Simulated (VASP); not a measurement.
# TaO2 (P-3m1) in VASP: notebook, part 2 of 2

VASP 6.6.1. Earlier steps stand in the parts before.

**3. Single point, r2SCAN**

This run uses another cell than the first one, of 14.45 Å³/atom.

POSCAR

```
TaO2
1.0
    3.1568305569      0.0000000000      0.0000000000
   -1.5784152784      2.7338954577      0.0000000000
    0.0000000000      0.0000000000      5.0229794652
Ta O
1 2
Direct
    0.0000000000      0.0000000000      0.0000000000
    0.3333333333      0.6666666667      0.2215345428
    0.6666666667      0.3333333333      0.7784654572
```

INCAR.step1

```
SYSTEM = TaO2
PREC = Accurate
ENCUT = 520
ISMEAR = 0
SIGMA = 0.1
LREAL = .False.
LASPH = .True.
NELM = 80
NBANDS = 18
GGA = PE
ALGO = Normal
EDIFF = 1E-4
LWAVE = .True.
LCHARG = .False.
```

INCAR.step2

```
SYSTEM = TaO2
PREC = Accurate
ENCUT = 520
EDIFF = 1E-6
ISMEAR = 0
SIGMA = 0.1
LREAL = .False.
LASPH = .True.
NELM = 80
ALGO = Normal
ISIF = 2
LWAVE = .False.
LCHARG = .False.
METAGGA = R2SCAN
LMIXTAU = .True.
NBANDS = 18
ISTART = 1
```

KPOINTS

```
regular mesh
0
Gamma
  18 18 10
  0 0 0
```

Potentials or basis: VASP PAW PBE potentials, release 64 (Ta_pv, O).

On the command line:

```bash
> cat potpaw_PBE.64/Ta_pv/POTCAR potpaw_PBE.64/O/POTCAR > POTCAR
> cp INCAR.step1 INCAR
> mpirun -np 1 vasp_std > vasp.out
> cp INCAR.step2 INCAR
> mpirun -np 1 vasp_std > vasp.out
```

OUTCAR:

```text
SYSTEM = TaO2
   PREC = Accurate
   ENCUT = 520
   EDIFF = 1E-6
   ISMEAR = 0
   LREAL = .False.
   LASPH = .True.
   NELM = 80
   ISIF = 2
   METAGGA = R2SCAN
   ISTART = 1

 ion  position               nearest neighbor table
   1  0.000  0.000  0.000-   2 2.14   3 2.14   2 2.14   3 2.14   3 2.14   2 2.14
   2  0.333  0.667  0.222-   1 2.14   1 2.14   1 2.14
   3  0.667  0.333  0.778-   1 2.14   1 2.14   1 2.14

  LATTYP: Found a hexagonal cell.
 ALAT       =     3.1568305569
 C/A-ratio  =     1.5911463649

  Lattice vectors:

 A1 = (   3.1568305569,   0.0000000000,   0.0000000000)
 A2 = (  -1.5784152784,   2.7338954577,   0.0000000000)
 A3 = (   0.0000000000,   0.0000000000,   5.0229794652)

Analysis of symmetry for initial positions (statically):
=====================================================================
 Subroutine PRICEL returns:
 Original cell was already a primitive cell.

 Routine SETGRP: Setting up the symmetry group for a
 hexagonal supercell.

 Subroutine GETGRP returns: Found 12 space group operations
 (whereof 12 operations were pure point group operations)
 out of a pool of 24 trial point group operations.

The static configuration has the point symmetry D_3d.

Analysis of symmetry for dynamics (positions and initial velocities):
=====================================================================
 Subroutine PRICEL returns:
 Original cell was already a primitive cell.

 Routine SETGRP: Setting up the symmetry group for a
 hexagonal supercell.

 Subroutine GETGRP returns: Found 12 space group operations
 (whereof 12 operations were pure point group operations)
 out of a pool of 24 trial point group operations.

The dynamic configuration has the point symmetry D_3d.

 Subroutine INISYM returns: Found 12 space group operations
 (whereof 12 operations are pure point group operations),
 and found     1 'primitive' translations

----------------------------------------------------------------------------------------

                                     Primitive cell

  volume of cell :      43.3505

  direct lattice vectors                    reciprocal lattice vectors
     3.156830557  0.000000000  0.000000000     0.316773416  0.182889217  0.000000000
    -1.578415278  2.733895458  0.000000000     0.000000000  0.365778434  0.000000000
     0.000000000  0.000000000  5.022979465     0.000000000  0.000000000  0.199085027

  length of vectors
     3.156830557  3.156830557  5.022979465     0.365778434  0.365778434  0.199085027

  position of ions in fractional coordinates (direct lattice)
     0.000000000  0.000000000  0.000000000
     0.333333333  0.666666667  0.221534543
     0.666666667  0.333333333  0.778465457

  ion indices of the primitive-cell ions
   primitive index   ion index
                 1           1
                 2           2
                 3           3

----------------------------------------------------------------------------------------

 KPOINTS: regular mesh

Automatic generation of k-mesh.
 Grid dimensions read from file:
 generate k-points for:   18   18   10

 Generating k-lattice:

  Cartesian coordinates                     Fractional coordinates (reciprocal lattice)
     0.017598523  0.010160512  0.000000000     0.055555556  0.000000000  0.000000000
     0.000000000  0.020321024  0.000000000     0.000000000  0.055555556  0.000000000
     0.000000000  0.000000000  0.019908503     0.000000000  0.000000000  0.100000000

  Length of vectors
     0.020321024  0.020321024  0.019908503

  Shift w.r.t. Gamma in fractional coordinates (k-lattice)
     0.000000000  0.000000000  0.000000000

 Subroutine IBZKPT returns following result:
 ===========================================

 Found    330 irreducible k-points:

 Following reciprocal coordinates:
            Coordinates               Weight
  0.000000  0.000000  0.000000      1.000000
  0.055556  0.000000  0.000000      6.000000
  0.111111  0.000000  0.000000      6.000000
  0.166667  0.000000  0.000000      6.000000
  0.222222 -0.000000  0.000000      6.000000
  0.277778  0.000000  0.000000      6.000000
[... 16 lines left out ...]
  0.333333  0.111111  0.000000     12.000000
  0.388889  0.111111  0.000000     12.000000
 [... further k-points ...]
   k-points           NKPTS =    330   k-points in BZ     NKDIM =    330   number of bands    NBANDS=     18
   number of dos      NEDOS =    301   number of ions     NIONS =      3
   total plane-waves  NPLWV =  23040
   dimension x,y,z NGX =    24 NGY =   24 NGZ =   40
   dimension x,y,z NGXF=    48 NGYF=   48 NGZF=   80
   ions per type =               1   2
   NGX,Y,Z   is equivalent  to a cutoff of  12.64, 12.64, 13.24 a.u.
   NGXF,Y,Z  is equivalent  to a cutoff of  25.28, 25.28, 26.48 a.u.
 SYSTEM =  TaO2
   PREC   = accura    normal or accurate (medium, high low for compatibility)
   ISTART =      1    job   : 0-new  1-cont  2-samecut
   ICHARG =      0    charge: 1-file 2-atom 10-const
   ISPIN  =      1    spin polarized calculation?
   LNONCOLLINEAR =      F non collinear calculations
   LSORBIT =      F    spin-orbit coupling
   LASPH  =      T    aspherical Exc in radial PAW
   ENCUT  =  520.0 eV  38.22 Ry    6.18 a.u.   5.87  5.87  9.34*2*pi/ulx,y,z
   NELM   =     80;   NELMIN=  2; NELMDL=  0     # of ELM steps
   EDIFF  = 0.1E-05   stopping-criterion for ELM
   LREAL  =      F    real-space projection
   EDIFFG = 0.1E-04   stopping-criterion for IOM
   NSW    =      0    number of steps for IOM
   IBRION =     -1    ionic relax: 0-MD 1-quasi-New 2-CG
   NFREE  =      0    steps in history (QN), initial steepest desc. (CG)
   ISIF   =      2    stress and relaxation
   ISYM   =      2    0-nonsym 1-usesym 2-fastsym
   POTIM  = 0.5000    time-step for ionic-motion
   TEBEG  =    0.0;   TEEND  =   0.0 temperature during run
   PSTRESS=    0.0 pullay stress
   NELECT =      23.0000    total number of electrons
   NUPDOWN=      -1.0000    fix difference up-down
   EMIN   =  10.00;   EMAX   =-10.00  energy-range for DOS
   EFERMI =   0.00;   METHOD = LEGACY
   ISMEAR =     0;   SIGMA  =   0.10  broadening in eV -4-tet -1-fermi 0-gaus
   EFERMI_NEDOS =   21; number of points for ismear=-14 and -15
   IALGO  =     38    algorithm
   IMIX   =      4    mixing-type and parameters
     AMIX     =   0.40;   BMIX     =  1.00
     AMIX_MAG =   1.60;   BMIX_MAG =  1.00
  volume/ion in A,a.u.               =      14.45        97.51
  Fermi-wavevector in a.u.,A,eV,Ry     =   1.325315  2.504483 23.898102  1.756461
  Thomas-Fermi vector in A             =   2.454785
   LORBIT       =      0    0 simple, 1 ext, 2 COOP (PROOUT), +10 PAW based schemes
   METAGGA = R2SCAN    functional components
   LHFCALC =     F    Hartree Fock is set to
   AEXX    =    0.0000 exact exchange contribution
   IVDW    =     0    specifies the selected vdW correction
   LEPSILON=     F    determine dielectric tensor
   LRPA    =     F    only Hartree local field effects (RPA)
 non-spin polarized calculation
 Gauss-broadening in eV      SIGMA  =   0.10
  energy-cutoff  :      520.00
  volume of cell :       43.35
 maximum number of plane-waves:      1194
   NGX = 11   NGY = 11   NGZ = 19

 number of electron      22.9999988 magnetization

 Free energy of the ion-electron system (eV)
  ---------------------------------------------------
  ext. energy  EPLUGINS =         0.00000000
  ---------------------------------------------------
  free energy    TOTEN  =       -67.68903995 eV

  energy without entropy =      -67.67338641  energy(sigma->0) =      -67.68121318

 E-fermi :   3.7241     XC(G=0): -10.7841

 val. band max:        3.7236180305   @ k =   0.0000   0.0000   0.4000
 cond. band min:       3.7245712498   @ k =   0.1111   0.0556   0.3000
 fundamental gap:      0.0009532193
 Fermi energy:         3.7240843246

 k-point     1 :       0.0000    0.0000    0.0000
  band No.  band energies     occupation
      1     -34.4392      2.00000
      2     -34.2413      2.00000
      3     -34.2413      2.00000
      4     -18.4083      2.00000
      5     -16.8193      2.00000
      6      -4.3330      2.00000
[... 10 lines left out ...]
     17       8.5406      0.00000
     18      10.5222      0.00000
[... 463 lines left out ...]
 k-point    24 :       0.3889    0.1111    0.0000
  band No.  band energies     occupation
      1     -34.7916      2.00000
      2     -34.4038      2.00000
      3     -34.3066      2.00000
      4     -17.6498      2.00000
      5     -16.9660      2.00000
      6      -4.4692      2.00000
[... 10 lines left out ...]
     17      11.5619      0.00000
     18      12.0566      0.00000

 [... further k-points ...]

------------------------ aborting loop because EDIFF is reached ----------------------------------------

  FORCE on cell =-STRESS in cart. coord.  units (eV):
  Direction    XX          YY          ZZ          XY          YZ          ZX
  --------------------------------------------------------------------------------------
  -------------------------------------------------------------------------------------
  Total       -5.4887559     -5.4887559     -3.1534799     -0.0000000      0.0000000      0.0000000
  in kB     -202.8569623   -202.8569623   -116.5483344     -0.0000000      0.0000000      0.0000000
  external PRESSURE =    -174.0874196 kB  Pullay stress =       0.0000000 kB

 VOLUME and BASIS-vectors are now :
 -----------------------------------------------------------------------------
  energy-cutoff  :      520.00
  volume of cell :       43.35
      direct lattice vectors                 reciprocal lattice vectors
     3.156830557  0.000000000  0.000000000     0.316773416  0.182889217  0.000000000
    -1.578415278  2.733895458  0.000000000     0.000000000  0.365778434  0.000000000
     0.000000000  0.000000000  5.022979465     0.000000000  0.000000000  0.199085027

 POSITION                                       TOTAL-FORCE (eV/Angst)
 -----------------------------------------------------------------------------------
      0.00000      0.00000      0.00000        -0.000000      0.000000      0.000000
     -0.00000      1.82260      1.11276         0.000000     -0.000000     -1.333763
      1.57842      0.91130      3.91022        -0.000000      0.000000      1.333763
 -----------------------------------------------------------------------------------
    total drift:                                0.000000     -0.000000     -0.000000

  FREE ENERGIE OF THE ION-ELECTRON SYSTEM (eV)
  ---------------------------------------------------
  free  energy   TOTEN  =       -67.6890399512 eV

  energy  without entropy=      -67.6733864053  energy(sigma->0) =      -67.68121318
```

Run time: 17 min. Hardware: 1 thread of Oxide Virtual Turin-like, shared host; peak memory 0.33 GiB.

Results:

```yaml
Free_energy: -67.6890 eV
Pressure: -17.4 GPa
Largest_force: 1.334 eV/Å
Band_gap_on_the_k_mesh: zero (an odd number of electrons rules out a gap without spin polarisation)
```

Forces on the atoms (eV/Å):
```
Ta   0.000  0.000  0.000
O    0.000  0.000 -1.334
O    0.000  0.000  1.334
```

Stress tensor (GPa, compression positive):
```
-20.29   0.00   0.00
  0.00 -20.29   0.00
  0.00   0.00 -11.65
```

Caveat: the stress differs along the axes, from -20 to -12 GPa; the PAW data sets were made with another functional, which shifts forces and pressure a little; spin-orbit coupling is left out, which moves the levels of the heavy elements; an odd number of electrons without spin polarisation forces a metal; a magnetic or distorted state may lie lower.
